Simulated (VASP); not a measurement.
Data:

```
CELL_PARAMETERS angstrom
      0.00000     2.36714     2.36714
      2.36714     0.00000     2.36714
      2.36714     2.36714     0.00000
ATOMIC_POSITIONS crystal
  Sn 0.00000 0.00000 0.00000
  O  0.25000 0.25000 0.25000
```

Method: PBE GGA, VASP's PBE PAW potentials (set 64) (plane waves; VASP). Run with 520 eV cut-off, 9×9×9 Γ-centred mesh, Gaussian smearing of 0.050 eV, potentials Sn_d O.

Energy and stress use the plane-wave basis of the starting cell.

Q: The ions, cell shape and volume are relaxed. Give the cell that the relaxation ends in.

A: 
```
CELL_PARAMETERS angstrom
      0.00000     2.70201     2.70201
      2.70201     0.00000     2.70201
      2.70201     2.70201     0.00000
ATOMIC_POSITIONS crystal
  Sn 0.00000 0.00000 0.00000
  O  0.25000 0.25000 0.25000
```
Space group F-43m (216), at a tolerance of 0.03 Å.

Q: How do energy and volume change from the first to the last step?

A: The energy (σ→0) changes by -919.8 meV/atom and the volume by +48.7 %, in 6 ionic steps.

The structure was generated: SnO was put into the zinc blende type (F-43m), which need not be its known phase. This run relaxes it. Symmetry was kept, so distortions that lower it aren't found.
